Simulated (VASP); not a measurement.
# LaCr2Si2C: structure and properties in VASP, part 8 of 14

Aim: relax LaCr2Si2C, then compute properties on the relaxed cell. The start is a computed cell from the Materials Project.

VASP 6.6.1, plane waves and PAW; the level of theory is named at each step.

Still holding for the runs below: The magnetic order is the lowest of the few collinear ones that converged above; longer or canted patterns were not tried. The k-mesh is coarse for a metal. A U on the itinerant d states of such a compound is hard to justify; it moves the bands at the Fermi level and favours large moments.

So far, largest spin moment in the PAW sphere (μB): step 2 (magnetic order: ferromagnetic) 2.59; step 3 (magnetic order: antiferromagnetic within the cell) 2.77; step 4 (magnetic order: antiferromagnetic, q = (0, 0, 1/2)) 2.41; step 5 (magnetic order: antiferromagnetic, q = (1/2, 1/2, 1/2)) 2.68; step 8 (relaxing cell and atoms (rev-vdW-DF2 + U)) 2.75.

### Step 9. Second relaxation

Level of this step: rev-vdW-DF2, DFT+U (Cr d 4 eV), spin-polarised from a ferromagnetic start; plane waves and PAW (La, Cr_pv, Si, C) (VASP).

The basis stayed that of the start cell while the cell moved. A rerun from the cell reached resets it; the error of the finite cutoff stays.

The input, INCAR:

```
SYSTEM = LaCr2Si2C
PREC = Accurate
ENCUT = 520
EDIFF = 1E-06
NELM = 150
ISMEAR = 0
SIGMA = 0.05
LREAL = .FALSE.
ALGO = Normal
GGA = MK
AGGAC = 0
LUSE_VDW = .TRUE.
PARAM1 = 0.1234
PARAM2 = 0.711357
ZAB_VDW = -1.8867
LASPH = .TRUE.
NBANDS = 35
ISPIN = 2
MAGMOM = -0.01 2.59 2.59 -0.14 -0.14 -0.31
LDAU = .TRUE.
LDAUTYPE = 2
LDAUL = -1 2 -1 -1
LDAUU = 0 4 0 0
LDAUJ = 0 0 0 0
LDAUPRINT = 1
LMAXMIX = 6
AMIX = 0.2
BMIX = 1E-04
AMIX_MAG = 0.8
BMIX_MAG = 1E-04
LORBIT = 11
LWAVE = .FALSE.
LCHARG = .FALSE.
KPAR = 8
IBRION = 2
NSW = 60
ISIF = 3
EDIFFG = -0.01
```

The input, POSCAR:

```
LaCr2Si2C
1.0
    4.1024277678      0.0000000000      0.0000000000
    0.0000000000      4.1024277678      0.0000000000
    0.0000000000      0.0000000000      5.6078224181
La Cr Si C
1 2 2 1
Direct
    0.0000000000      0.0000000000      0.0000000000
    0.0000000000      0.5000000000      0.5000000000
    0.5000000000      0.0000000000      0.5000000000
    0.5000000000      0.5000000000      0.7872337232
    0.5000000000      0.5000000000      0.2127662768
    0.0000000000      0.0000000000      0.5000000000
```

The input, KPOINTS:

```
Automatic mesh
0
Gamma
6 6 4
0 0 0
```

PAW data sets: La, Cr_pv, Si and C (PBE family, release 64).

The run is started by

```console
$ mpirun -np 8 vasp_std
```

Output:

```text
[... set-up lines as in an earlier step ...]
 entering main loop
       N       E                     dE             d eps       ncg     rms          rms(c)
DAV:   1     0.459763292629E+03    0.45976E+03   -0.21716E+04  5136   0.181E+03
DAV:   2     0.332366249434E+02   -0.42653E+03   -0.39428E+03  4475   0.397E+02
DAV:   3    -0.321111790120E+02   -0.65348E+02   -0.60544E+02  5422   0.141E+02
DAV:   4    -0.371376850524E+02   -0.50265E+01   -0.48108E+01  7464   0.404E+01
DAV:   5    -0.373819271881E+02   -0.24424E+00   -0.23970E+00  6584   0.731E+00    0.319E+01
DAV:   6    -0.334926715414E+02    0.38893E+01   -0.12849E+02  6791   0.623E+01    0.247E+01
DAV:   7    -0.278571251333E+02    0.56355E+01   -0.44722E+01  6614   0.422E+01    0.939E+00
DAV:   8    -0.285293980159E+02   -0.67227E+00   -0.44692E+00  6909   0.109E+01    0.698E+00
DAV:   9    -0.289686293212E+02   -0.43923E+00   -0.14509E+00  6717   0.651E+00    0.433E+00
DAV:  10    -0.290514281380E+02   -0.82799E-01   -0.66316E-01  6845   0.410E+00    0.285E+00
DAV:  11    -0.290439793637E+02    0.74488E-02   -0.20087E-01  6503   0.211E+00    0.167E+00
DAV:  12    -0.290734416415E+02   -0.29462E-01   -0.11052E-01  6151   0.222E+00    0.612E-01
DAV:  13    -0.290770201535E+02   -0.35785E-02   -0.16724E-02  7032   0.907E-01    0.400E-01
DAV:  14    -0.290779565995E+02   -0.93645E-03   -0.33439E-03  6455   0.288E-01    0.322E-01
DAV:  15    -0.290792476537E+02   -0.12911E-02   -0.53300E-03  6773   0.281E-01    0.178E-01
DAV:  16    -0.290798952063E+02   -0.64755E-03   -0.13169E-03  6506   0.148E-01    0.126E-01
DAV:  17    -0.290802804807E+02   -0.38527E-03   -0.33297E-04  6386   0.834E-02    0.689E-02
DAV:  18    -0.290803880178E+02   -0.10754E-03   -0.15777E-04  6448   0.620E-02    0.347E-02
DAV:  19    -0.290804216465E+02   -0.33629E-04   -0.62173E-05  6000   0.363E-02    0.166E-02
DAV:  20    -0.290804260996E+02   -0.44532E-05   -0.28298E-05  6221   0.288E-02    0.141E-02
DAV:  21    -0.290804269876E+02   -0.88802E-06   -0.47265E-06  5356   0.152E-02
   1 F= -.29080427E+02 E0= -.29079292E+02  d E =-.290804E+02  mag=     4.6606
 curvature:   0.00 expect dE= 0.000E+00 dE for cont linesearch  0.000E+00
 trial: gam= 0.00000 g(F)=  0.169E-06 g(S)=  0.105E-03 ort = 0.000E+00 (trialstep = 0.100E+01)
 search vector abs. value=  0.105E-03
 bond charge predicted
       N       E                     dE             d eps       ncg     rms          rms(c)
DAV:   1    -0.290819518688E+02   -0.15258E-02   -0.26296E-02  5941   0.148E+00    0.374E-01
DAV:   2    -0.290808405256E+02    0.11113E-02   -0.95598E-03  6639   0.741E-01    0.156E-01
DAV:   3    -0.290805403568E+02    0.30017E-03   -0.11518E-03  6823   0.246E-01    0.849E-02
DAV:   4    -0.290804179105E+02    0.12245E-03   -0.47058E-04  6863   0.145E-01    0.333E-02
DAV:   5    -0.290804053686E+02    0.12542E-04   -0.48833E-05  6990   0.386E-02    0.199E-02
DAV:   6    -0.290803992025E+02    0.61662E-05   -0.27707E-05  6332   0.253E-02    0.114E-02
DAV:   7    -0.290803981555E+02    0.10470E-05   -0.32588E-06  5454   0.119E-02    0.660E-03
DAV:   8    -0.290803973951E+02    0.76038E-06   -0.18192E-06  3986   0.104E-02
   2 F= -.29080397E+02 E0= -.29079236E+02  d E =0.295926E-04  mag=     4.6606
 trial-energy change:    0.000030  1 .order    0.000001   -0.000105    0.000106
 step:   0.3184(harm=  0.4967)  dis= 0.00002  next Energy=   -29.080443 (dE=-0.157E-04)
 bond charge predicted
       N       E                     dE             d eps       ncg     rms          rms(c)
DAV:   1    -0.290811547830E+02   -0.75663E-03   -0.12282E-02  5945   0.101E+00    0.253E-01
DAV:   2    -0.290806469845E+02    0.50780E-03   -0.42963E-03  6580   0.499E-01    0.103E-01
DAV:   3    -0.290805089193E+02    0.13807E-03   -0.51553E-04  6889   0.164E-01    0.581E-02
DAV:   4    -0.290804451156E+02    0.63804E-04   -0.22081E-04  6839   0.101E-01    0.219E-02
DAV:   5    -0.290804387919E+02    0.63237E-05   -0.21151E-05  6976   0.251E-02    0.133E-02
DAV:   6    -0.290804359952E+02    0.27967E-05   -0.11789E-05  5592   0.163E-02    0.741E-03
DAV:   7    -0.290804362643E+02   -0.26912E-06   -0.10536E-06  3403   0.904E-03
   3 F= -.29080436E+02 E0= -.29079296E+02  d E =-.927663E-05  mag=     4.6605
 curvature:  -0.22 expect dE=-0.104E-05 dE for cont linesearch -0.819E-06
 trial: gam=-0.14390 g(F)=  0.257E-06 g(S)=  0.454E-05 ort = 0.199E-04 (trialstep = 0.864E+00)
 search vector abs. value=  0.125E-05
 reached required accuracy - stopping structural energy minimisation
```

Run time: 5.6 min. Hardware: 8 MPI ranks of AMD EPYC 7R43, shared host; peak memory 4.9 GiB.

Parts of OUTCAR (step 9):

```text
   ENCUT  =  520.0 eV  38.22 Ry    6.18 a.u.   7.63  7.63 10.43*2*pi/ulx,y,z

   NELECT =      47.0000    total number of electrons

atom =   2  type =  2  l = 2

 onsite density matrix

spin component  1

  0.4318  0.0000  0.0000 -0.0000  0.0000
  0.0000  0.7999  0.0000  0.0000  0.0000
  0.0000  0.0000  0.7490 -0.0000 -0.1033
 -0.0000  0.0000 -0.0000  0.7842 -0.0000
  0.0000  0.0000 -0.1033 -0.0000  0.7024

spin component  2

  0.1408 -0.0000 -0.0000  0.0000 -0.0000
 -0.0000  0.0770  0.0000 -0.0000  0.0000
 -0.0000  0.0000  0.1211  0.0000  0.1125
  0.0000 -0.0000  0.0000  0.1520  0.0000
 -0.0000  0.0000  0.1125  0.0000  0.2393

 occupancies and eigenvectors

  o =  0.0531  v =  0.0000  0.0000  0.0000  0.0000  0.0000  0.0000 -0.0000 -0.8559  0.0000  0.5171      0.0000  0.0000  0.0000  0.0000  0.0000  0.0000  0.0000  0.0000  0.0000  0.0000
  o =  0.0770  v =  0.0000  0.0000  0.0000  0.0000  0.0000  0.0000 -1.0000  0.0000  0.0000 -0.0000      0.0000  0.0000  0.0000  0.0000  0.0000  0.0000  0.0000  0.0000  0.0000  0.0000
  o =  0.1408  v =  0.0000  0.0000  0.0000  0.0000  0.0000  1.0000  0.0000  0.0000  0.0000  0.0000      0.0000  0.0000  0.0000  0.0000  0.0000  0.0000  0.0000  0.0000  0.0000  0.0000
  o =  0.1520  v =  0.0000  0.0000  0.0000  0.0000  0.0000  0.0000  0.0000  0.0000  1.0000 -0.0000      0.0000  0.0000  0.0000  0.0000  0.0000  0.0000  0.0000  0.0000  0.0000  0.0000
  o =  0.3072  v =  0.0000  0.0000  0.0000  0.0000  0.0000  0.0000 -0.0000  0.5171  0.0000  0.8559      0.0000  0.0000  0.0000  0.0000  0.0000  0.0000  0.0000  0.0000  0.0000  0.0000
  o =  0.4318  v =  1.0000  0.0000  0.0000  0.0000  0.0000  0.0000  0.0000  0.0000  0.0000  0.0000      0.0000  0.0000  0.0000  0.0000  0.0000  0.0000  0.0000  0.0000  0.0000  0.0000
  o =  0.6198  v =  0.0000 -0.0000  0.6246  0.0000  0.7809  0.0000  0.0000  0.0000  0.0000  0.0000      0.0000  0.0000  0.0000  0.0000  0.0000  0.0000  0.0000  0.0000  0.0000  0.0000
  o =  0.7842  v =  0.0000  0.0000 -0.0000 -1.0000  0.0000  0.0000  0.0000  0.0000  0.0000  0.0000      0.0000  0.0000  0.0000  0.0000  0.0000  0.0000  0.0000  0.0000  0.0000  0.0000
  o =  0.7999  v =  0.0000 -1.0000 -0.0000 -0.0000  0.0000  0.0000  0.0000  0.0000  0.0000  0.0000      0.0000  0.0000  0.0000  0.0000  0.0000  0.0000  0.0000  0.0000  0.0000  0.0000
  o =  0.8316  v =  0.0000 -0.0000  0.7809 -0.0000 -0.6246  0.0000  0.0000  0.0000  0.0000  0.0000      0.0000  0.0000  0.0000  0.0000  0.0000  0.0000  0.0000  0.0000  0.0000  0.0000

atom =   3  type =  2  l = 2

 onsite density matrix

spin component  1

  0.4318  0.0000  0.0000 -0.0000 -0.0000
  0.0000  0.7842  0.0000  0.0000  0.0000
  0.0000  0.0000  0.7490  0.0000  0.1033
 -0.0000  0.0000  0.0000  0.7999 -0.0000
 -0.0000  0.0000  0.1033 -0.0000  0.7024

spin component  2

  0.1408  0.0000 -0.0000  0.0000  0.0000
  0.0000  0.1520 -0.0000 -0.0000 -0.0000
 -0.0000 -0.0000  0.1211 -0.0000 -0.1125
  0.0000 -0.0000 -0.0000  0.0770  0.0000
  0.0000 -0.0000 -0.1125  0.0000  0.2393

 occupancies and eigenvectors

  o =  0.0531  v =  0.0000  0.0000  0.0000  0.0000  0.0000  0.0000  0.0000 -0.8559  0.0000 -0.5171      0.0000  0.0000  0.0000  0.0000  0.0000  0.0000  0.0000  0.0000  0.0000  0.0000
  o =  0.0770  v =  0.0000  0.0000  0.0000  0.0000  0.0000  0.0000  0.0000  0.0000  1.0000  0.0000      0.0000  0.0000  0.0000  0.0000  0.0000  0.0000  0.0000  0.0000  0.0000  0.0000
  o =  0.1408  v =  0.0000  0.0000  0.0000  0.0000  0.0000  1.0000  0.0000  0.0000  0.0000  0.0000      0.0000  0.0000  0.0000  0.0000  0.0000  0.0000  0.0000  0.0000  0.0000  0.0000
  o =  0.1520  v =  0.0000  0.0000  0.0000  0.0000  0.0000  0.0000 -1.0000 -0.0000  0.0000 -0.0000      0.0000  0.0000  0.0000  0.0000  0.0000  0.0000  0.0000  0.0000  0.0000  0.0000
  o =  0.3072  v =  0.0000  0.0000  0.0000  0.0000  0.0000  0.0000  0.0000 -0.5171 -0.0000  0.8559      0.0000  0.0000  0.0000  0.0000  0.0000  0.0000  0.0000  0.0000  0.0000  0.0000
  o =  0.4318  v =  1.0000  0.0000  0.0000  0.0000  0.0000  0.0000  0.0000  0.0000  0.0000  0.0000      0.0000  0.0000  0.0000  0.0000  0.0000  0.0000  0.0000  0.0000  0.0000  0.0000
  o =  0.6198  v =  0.0000 -0.0000 -0.6246  0.0000  0.7809  0.0000  0.0000  0.0000  0.0000  0.0000      0.0000  0.0000  0.0000  0.0000  0.0000  0.0000  0.0000  0.0000  0.0000  0.0000
  o =  0.7842  v =  0.0000  1.0000 -0.0000 -0.0000 -0.0000  0.0000  0.0000  0.0000  0.0000  0.0000      0.0000  0.0000  0.0000  0.0000  0.0000  0.0000  0.0000  0.0000  0.0000  0.0000
  o =  0.7999  v =  0.0000  0.0000  0.0000  1.0000  0.0000  0.0000  0.0000  0.0000  0.0000  0.0000      0.0000  0.0000  0.0000  0.0000  0.0000  0.0000  0.0000  0.0000  0.0000  0.0000
  o =  0.8316  v =  0.0000  0.0000  0.7809 -0.0000  0.6246  0.0000  0.0000  0.0000  0.0000  0.0000      0.0000  0.0000  0.0000  0.0000  0.0000  0.0000  0.0000  0.0000  0.0000  0.0000

 E-fermi :   9.1706

 spin component 1
 k-point     1 :       0.0000    0.0000    0.0000
  band No.  band energies     occupation
    ...
     21       6.6566      1.00000
     22       6.8967      1.00000
     23       6.8967      1.00000
     24       7.5320      1.00000
     25       8.7742      1.00000
     26       9.4347      0.00000
     27       9.4347      0.00000
     28       9.4536      0.00000
     29       9.5494      0.00000
     30      11.2837      0.00000
    ...

 k-point     2 :       0.1667    0.0000    0.0000
  band No.  band energies     occupation
    ...
     22       6.7851      1.00000
     23       6.9201      1.00000
     24       7.0964      1.00000
     25       8.9818      1.00000
     26       9.1425      0.78707
     27       9.2312      0.04337
     28       9.7815      0.00000
     29       9.8927      0.00000
     30      10.2839      0.00000
     31      11.3047      0.00000
    ...

Total vdW correction in eV:      6.0068885

  Total        0.0167823      0.0167823     -0.0013058      0.0000000     -0.0000000      0.0000000
  in kB        0.2847545      0.2847545     -0.0221566      0.0000000     -0.0000000      0.0000000
  external PRESSURE =       0.1824508 kB  Pullay stress =       0.0000000 kB

 POSITION                                       TOTAL-FORCE (eV/Angst)
 -----------------------------------------------------------------------------------
      0.00000     -0.00000      0.00000         0.000000     -0.000000      0.000000
     -0.00000      2.05161      2.80422         0.000000     -0.000000      0.000000
      2.05161     -0.00000      2.80422         0.000000     -0.000000      0.000000
      2.05161      2.05161      4.41518        -0.000000     -0.000000      0.001633
      2.05161      2.05161      1.19327         0.000000      0.000000     -0.001633
     -0.00000     -0.00000      2.80422         0.000000     -0.000000      0.000000
 -----------------------------------------------------------------------------------
    total drift:                                0.000000      0.000000     -0.000000

  FREE ENERGIE OF THE ION-ELECTRON SYSTEM (eV)
  ---------------------------------------------------
  free  energy   TOTEN  =       -29.0804362643 eV

  energy  without entropy=      -29.0781550657  energy(sigma->0) =      -29.07929566

Total vdW correction in eV:      6.0068074

 magnetization (x)
# of ion       s       p       d       f       tot
--------------------------------------------------
    1       -0.002  -0.007   0.002  -0.029  -0.036
    2        0.009   0.017   2.729   0.000   2.756
    3        0.009   0.017   2.729   0.000   2.756
    4       -0.031  -0.120   0.000   0.000  -0.151
    5       -0.031  -0.120   0.000   0.000  -0.151
    6       -0.037  -0.317   0.000   0.000  -0.354
--------------------------------------------------
tot         -0.083  -0.530   5.460  -0.029   4.819

[... 4 parts as in an earlier step ...]

[... 18 further parts left out ...]
```

Little changed from the start: no atom moved by 0.005 Å and no cell edge by 0.1 %.

This step gave:

- Fermi energy: 9.171 eV
- pressure: 0.01825 GPa
- SCF cycles over all ionic steps: 36

It ends with a largest force of 0.002 eV/Å and a pressure of 0.02 GPa. The volume moved by only 0.05 %, so the volume is settled.

(Continued in part 9 of 14.)

[Lines on the potential files, build, host, timing and source positions are cut from VASP's logs without a mark.]

[Logs are printed without paths, hosts, clocks, repeated set-up lines and the standing remarks that a program may print on its own settings, such as how far it seeks lower states.]

[Hosts, paths, dates, database ids (printed as entryN), source tags and the programs' standing remarks are cut or masked in the printed files.]

[A measured line is paired with the nearest computed mode of its activity, which favours agreement.]

[In band tables of VASP the shares of atoms and orbitals are scaled to a sum of 1 inside the atoms' spheres.]
